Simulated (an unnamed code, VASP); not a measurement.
# SnGe: VASP beside the unnamed code, part 3 of 3

Wanted: the spread between two codes on one cell, functional and k mesh. The cell is taken from a series of runs on this material, whose earlier steps may have relaxed, scaled, displaced or heated it; both programs get it as it stands.

VASP 6.6.1 and the unnamed code.

So far: The starting structure; the unnamed code: zone-centre phonons, PBEsol, pair 1; VASP: zone-centre phonons, PBEsol, pair 1; Comparison.

### Step 5. VASP: zone-centre phonons, PBEsol, pair 2

Level of this step: PBEsol; plane waves and PAW (Ge_d, Sn_d) (VASP).

Second derivatives magnify differences that forces hide, and they need a tight electronic threshold.

Contents of INCAR:

```
SYSTEM = SnGe
PREC = Accurate
ENCUT = 500
EDIFF = 1E-08
NELM = 120
ISMEAR = 0
SIGMA = 0.01
LREAL = .FALSE.
ALGO = Normal
GGA = PS
NBANDS = 20
LORBIT = 11
LWAVE = .FALSE.
LCHARG = .FALSE.
ISIF = 2
IBRION = 8
LASPH = .TRUE.
GGA_COMPAT = .FALSE.
EFERMI = MIDGAP
NELMDL = -8
KPAR = 2
```

Contents of POSCAR:

```
SnGe
1.0
    4.2995433708      0.0000000000      0.0000000000
   -2.1497716854      3.7235137838      0.0000000000
    0.0000000000      0.0000000000     25.3000000000
Ge Sn
1 1
Direct
    0.3333333333      0.6666666667      0.4100368925
    0.6666666666      0.3333333334      0.3804769415
```

Contents of KPOINTS:

```
Automatic mesh
0
Gamma
9 9 1
0 0 0
```

Potentials, in the order of the species: Ge_d and Sn_d (PBE family, release 64).

Started as:

```sh
> mpirun -np 2 vasp_std
```

Numbers of over 12 decimals in the logs are rounded to 6 here.

What it wrote:

```text
[banner, memory and clock lines left out]
running    2 mpi-ranks, on    1 nodes
[...]
[... a notice as in an earlier step ...]

 LDA part: xc-table for (Slater+PW92), standard interpolation
 POSCAR, INCAR and KPOINTS ok, starting setup
[...]
entering main loop
       N       E                     dE             d eps       ncg     rms          rms(c)
DAV:   1     0.162085416153E+03    0.16209E+03   -0.12964E+04   576   0.117E+03
DAV:   2     0.732273531006E+01   -0.15476E+03   -0.15070E+03   588   0.258E+02
DAV:   3    -0.765394936247E+01   -0.14977E+02   -0.14944E+02   652   0.105E+02
DAV:   4    -0.822746499064E+01   -0.57352E+00   -0.57304E+00   576   0.245E+01
[...]
DAV:  26    -0.801634786471E+01   -0.10969E-06   -0.87703E-10   448   0.195E-04    0.902E-06
DAV:  27    -0.801634788727E+01   -0.22566E-07    0.52218E-10   460   0.122E-04    0.563E-06
DAV:  28    -0.801634789393E+01   -0.66575E-08    0.69723E-10   404   0.851E-05
   1 F= -.80163479E+01 E0= -.80163479E+01  d E =-.276821E-54
[...]
RMM:  18    -0.219805344264E+00    0.28550E-07   -0.11145E-07  3591   0.126E-04    0.145E-05
RMM:  19    -0.219805292320E+00    0.51944E-07   -0.51664E-08  3554   0.106E-04    0.157E-06
RMM:  20    -0.219805296189E+00   -0.38689E-08   -0.41994E-08  3498   0.950E-05    0.161E-06
 first order change of Fermi-energy  -0.10755E-03
 force on displaced ion       2 direction 1 :  -9.182  -0.055   0.000
 Linear response progress:
  Degree of freedom:   4/  4
       N       E                     dE             d eps       ncg     rms          rms(c)
RMM:   1    -0.229601685373E+00   -0.22960E+00    0.81909E-01   551   0.106E+01
RMM:   2    -0.236978432587E+00   -0.73767E-02   -0.22605E-02   912   0.103E+00    0.714E-02
RMM:   3    -0.237083500982E+00   -0.10507E-03   -0.25737E-03   971   0.437E-01    0.277E-02
RMM:   4    -0.237018753710E+00    0.64747E-04   -0.58802E-04   942   0.207E-01    0.177E-02
[...]
RMM:  18    -0.237037957977E+00   -0.94210E-07   -0.19582E-08  1003   0.121E-04    0.222E-06
RMM:  19    -0.237037940377E+00    0.17600E-07   -0.20740E-08  1003   0.964E-05    0.200E-06
RMM:  20    -0.237037939302E+00    0.10750E-08   -0.19448E-08   993   0.940E-05    0.912E-07
 first order change of Fermi-energy   0.36991E+00
 force on displaced ion       2 direction 3 :   0.000   0.000  -3.364
 Linear response finished
```

OUTCAR, selected parts (step 5):

```text
  Total       -0.0350782     -0.0350782     -0.0248005     -0.0000000      0.0000000      0.0000000
  in kB       -0.1387560     -0.1387560     -0.0981014     -0.0000000      0.0000000      0.0000000
  external PRESSURE =      -0.1252044 kB  Pullay stress =       0.0000000 kB

 POSITION                                       TOTAL-FORCE (eV/Angst)
 -----------------------------------------------------------------------------------
     -0.00000      2.48234     10.37393         0.000000     -0.000000     -0.000536
      2.14977      1.24117      9.62607        -0.000000      0.000000      0.000536
 -----------------------------------------------------------------------------------
    total drift:                                0.000004     -0.000002     -0.000284

[... 2 further parts left out ...]
```

### Step 6. The unnamed code: zone-centre phonons, PBEsol, pair 2

The same cell, functional, mesh and smearing now go to the unnamed code, which takes its cutoff from its data sets.

The cell is taken from a series of runs on this material, whose earlier steps may have relaxed, scaled, displaced or heated it; both programs get it as it stands.

Contents of input.yaml:

```yaml
crystal:
  lattice:
    - [4.2995433708, 0.0, 0.0]
    - [-2.1497716854, 3.7235137838, 0.0]
    - [0.0, 0.0, 25.3]
  atoms:
    - { symbol: Ge, position: [0.3333333333, 0.6666666667, 0.4100368925] }
    - { symbol: Sn, position: [0.6666666667, 0.3333333333, 0.3804769415] }
  periodic: [true, true, false]
kpoints:
  mp_grid: { grid: [9, 9, 1] }
hamiltonian:
  xc: pbesol
  pseudopotentials: { kind: paw, paw: { folder: soft_1 }, xc_functional: pbe }
scf:
  occupations: { method: gaussian, width: 0.01 }
output:
  eigenvalues: true
phonons:
  method: dfpt
```

Started as:

```sh
> dft run input.yaml --threads 4 --pin off --max-ram 16384MiB --backend cpu --events-out ev --progress --plain --runs-dir out
```

What it wrote:

```text
[...]
Crystal: 2 atoms, lattice volume = 405.038 Å³
Basis set: ecut = 420 eV, 7903 PW (Γ), exchange–correlation on 60×60×360 points (8 copies of the dense FFT grid, shifted against one another)
Bands: 18, of which v1, the nominal top of the filled ones, is band 14 counted from 1 (13 counted from 0)
Symmetry: 6 space group operations
k-points: 25 of 81 (irreducible under 2 space group operations, time reversal used)
[...]
k-point 2: bands = [... 10 lower, -14.3525, -8.6722, -6.3243, -5.4665, -2.7005, -2.1622, -0.3012, 0.3112]
  k-point 24: bands = [... 10 lower, -13.4579, -10.3598, -6.9733, -5.6376, -3.1421, -0.6374, -0.2294, 0.5343]
[...]
ASR residual: 6.466e-5 → 0.000e0 eV/Å²; symmetrization residual: 1.856e-5 eV/Å²
  ASR residual per site (eV/Å²): 3.08e-5 6.47e-5
  Γ frequencies (cm⁻¹): 0.00 0.00 0.00 142.59 235.22 235.22
[...]
[key lines of the parts left out:]
SCF converged after 11 iterations
Free energy (F): -10202.176143 eV
Fermi energy:    -4.412238 eV
```

Elapsed: 26 s, on 4 threads of Arm Neoverse V1, shared host; peak memory 1.2 GiB.

### Step 7. Differences

Compared:

| quantity | unnamed code | VASP | difference |
| --- | --- | --- | --- |
| optical mode 1 (cm⁻¹) | 142.6 | 142.1 | +0.32 % |
| optical mode 2 to 3 (cm⁻¹) | 235.2 | 234.9 | +0.12 % |

Modes are paired by rising frequency, not by their patterns, so a pair may set unlike modes beside each other; they are those without the splitting of longitudinal modes. Where the cell holds vacuum, a pressure given here is an average over it and none of the material.

### Step 8. VASP: zone-centre phonons, PBEsol, pair 3

Second derivatives magnify differences that forces hide, and they need a tight electronic threshold.

INCAR is that of step 5.

Contents of POSCAR:

```
SnGe
1.0
    4.3425388045      0.0000000000      0.0000000000
   -2.1712694023      3.7235137838      0.0000000000
    0.0000000000      0.0000000000     25.3000000000
Ge Sn
1 1
Direct
    0.3328070078      0.6656140156      0.4098551436
    0.6671929922      0.3343859844      0.3806586904
```

KPOINTS is that of step 5.

Started as:

```sh
> mpirun -np 2 vasp_std
```

What it wrote:

```text
[... set-up lines as in an earlier step ...]
 entering main loop
       N       E                     dE             d eps       ncg     rms          rms(c)
DAV:   1     0.162533389488E+03    0.16253E+03   -0.13117E+04  1200   0.118E+03
DAV:   2     0.803782734838E+01   -0.15450E+03   -0.15150E+03  1164   0.259E+02
DAV:   3    -0.773625812863E+01   -0.15774E+02   -0.15741E+02  1412   0.106E+02
DAV:   4    -0.822672286019E+01   -0.49046E+00   -0.49004E+00  1216   0.231E+01
[...]
DAV:  26    -0.801426552693E+01   -0.10715E-06   -0.83035E-10   932   0.174E-04    0.797E-06
DAV:  27    -0.801426554919E+01   -0.22263E-07    0.55624E-10  1000   0.103E-04    0.482E-06
DAV:  28    -0.801426555502E+01   -0.58308E-08    0.71494E-10   808   0.729E-05
   1 F= -.80142656E+01 E0= -.80142656E+01  d E =-.478626E-53
 Linear response reoptimize wavefunctions to high precision
DAV:   1    -0.801426556039E+01   -0.53660E-08    0.73606E-10   888   0.515E-05
DAV:   2    -0.801426556032E+01    0.67303E-10    0.79447E-10   800   0.309E-05
 Linear response DOF=           6
 Linear response progress:
[...]
RMM:  18    -0.219789963010E+00    0.20951E-07   -0.97968E-09  2008   0.681E-05    0.448E-05
RMM:  19    -0.219789985083E+00   -0.22073E-07   -0.58993E-09  1949   0.511E-05    0.428E-05
RMM:  20    -0.219789976972E+00    0.81118E-08    0.24324E-09  2000   0.440E-05    0.414E-05
 first order change of Fermi-energy   0.63818E-02
 force on displaced ion       2 direction 2 :   0.000  -8.956   0.051
 Linear response progress:
  Degree of freedom:   6/  6
       N       E                     dE             d eps       ncg     rms          rms(c)
RMM:   1    -0.229358220439E+00   -0.22936E+00    0.81549E-01  1138   0.106E+01
RMM:   2    -0.236739745670E+00   -0.73815E-02   -0.22506E-02  1902   0.102E+00    0.699E-02
RMM:   3    -0.236840971014E+00   -0.10123E-03   -0.25435E-03  2064   0.430E-01    0.271E-02
RMM:   4    -0.236773647036E+00    0.67324E-04   -0.55181E-04  1971   0.199E-01    0.172E-02
[...]
RMM:  18    -0.236788052257E+00   -0.91606E-07   -0.23039E-09  2025   0.827E-05    0.258E-06
RMM:  19    -0.236788031402E+00    0.20855E-07   -0.43893E-10  1959   0.496E-05    0.181E-06
RMM:  20    -0.236788035974E+00   -0.45717E-08   -0.14684E-09  2043   0.515E-05    0.611E-07
 first order change of Fermi-energy   0.36940E+00
 force on displaced ion       2 direction 3 :  -0.000   0.051  -3.304
 Linear response finished
```

From OUTCAR (step 8):

```text
  Total       -0.4293069     -0.1849436     -0.0243234      0.0000000      0.0002836     -0.0000000
  in kB       -1.6813619     -0.7243239     -0.0952616      0.0000000      0.0011107     -0.0000000
  external PRESSURE =      -0.8336491 kB  Pullay stress =       0.0000000 kB

 POSITION                                       TOTAL-FORCE (eV/Angst)
 -----------------------------------------------------------------------------------
     -0.00000      2.47842     10.36934        -0.000000      0.001127      0.000810
      2.17127      1.24509      9.63066         0.000000     -0.001127     -0.000810
 -----------------------------------------------------------------------------------
    total drift:                                0.000003      0.000867     -0.000689

[... 1 part as in an earlier step ...]

[... 1 further part left out ...]
```

### Step 9. The unnamed code: zone-centre phonons, PBEsol, pair 3

The same cell, functional, mesh and smearing now go to the unnamed code, which takes its cutoff from its data sets.

The cell is taken from a series of runs on this material, whose earlier steps may have relaxed, scaled, displaced or heated it; both programs get it as it stands.

input.yaml, the sections that differ from step 6:

```yaml
crystal:
  lattice:
    - [4.3425388045, 0.0, 0.0]
    - [-2.1712694023, 3.7235137838, 0.0]
    - [0.0, 0.0, 25.3]
  atoms:
    - { symbol: Ge, position: [0.3328070078, 0.6656140156, 0.4098551436] }
    - { symbol: Sn, position: [0.6671929922, 0.3343859844, 0.3806586904] }
  periodic: [true, true, false]
# kpoints, hamiltonian, scf, output, phonons: as in step 6
```

Started as:

```sh
> dft run input.yaml --threads 4 --pin off --max-ram 16384MiB --backend cpu --events-out ev --progress --plain --runs-dir out
```

What it wrote:

```text
[...]
Crystal: 2 atoms, lattice volume = 409.088 Å³
Basis set: ecut = 420 eV, 8007 PW (Γ), exchange–correlation on 60×60×360 points (8 copies of the dense FFT grid, shifted against one another)
Bands: 18, of which v1, the nominal top of the filled ones, is band 14 counted from 1 (13 counted from 0)
Symmetry: 2 space group operations
k-points: 25 of 81 (time reversal used)
[...]
k-point 2: bands = [... 10 lower, -14.3195, -8.6843, -6.2990, -5.5469, -2.8115, -2.1637, -0.3317, 0.3096]
  k-point 24: bands = [... 10 lower, -13.4562, -10.3800, -6.9656, -5.6298, -3.1528, -0.6674, -0.2295, 0.5212]
[...]
ASR residual: 5.582e-5 → 0.000e0 eV/Å²; symmetrization residual: 1.863e-5 eV/Å²
  ASR residual per site (eV/Å²): 2.08e-5 5.58e-5
  Γ frequencies (cm⁻¹): 0.00 0.00 0.00 141.53 231.19 232.23
[...]
[key lines of the parts left out:]
SCF converged after 13 iterations
Free energy (F): -10202.174184 eV
Fermi energy:    -4.411901 eV
```

Wall time 42 s (4 threads of Arm Neoverse V1, shared host); peak memory 1.2 GiB.

### Step 10. Side by side

Both answers:

| quantity | unnamed code | VASP | difference |
| --- | --- | --- | --- |
| optical mode 1 (cm⁻¹) | 141.5 | 140.8 | +0.50 % |
| optical mode 2 (cm⁻¹) | 231.2 | 231.3 | -0.05 % |
| optical mode 3 (cm⁻¹) | 232.2 | 232.0 | +0.08 % |

Modes are paired by rising frequency, not by their patterns, so a pair may set unlike modes beside each other; they are those without the splitting of longitudinal modes. Where the cell holds vacuum, a pressure given here is an average over it and none of the material.

### Step 11. What came out

```
r.m.s. difference of the optical zone-centre modes, each program's sorted by frequency (zone-centre phonons, PBEsol, pair 1) : 0.58 cm⁻¹
r.m.s. difference of the optical zone-centre modes, each program's sorted by frequency (zone-centre phonons, PBEsol, pair 2) : 0.35 cm⁻¹
r.m.s. difference of the optical zone-centre modes, each program's sorted by frequency (zone-centre phonons, PBEsol, pair 3) : 0.42 cm⁻¹
```

The r.m.s. difference of the optical zone-centre modes, each program's sorted by frequency is 0.58 cm⁻¹ (zone-centre phonons, PBEsol, pair 1). How closely two codes agree says nothing of how well the functional describes the real material.

[Lines on the potential files, build, host, timing and source positions are cut from VASP's logs without a mark.]

[Logs are printed without paths, hosts, clocks, repeated set-up lines and the standing remarks that a program may print on its own settings, such as how far it seeks lower states.]

[Hosts, paths, dates, database ids (printed as entryN), source tags and the programs' standing remarks are cut or masked in the printed files.]

[VASP runs that did not converge can be left out without a line of their own.]
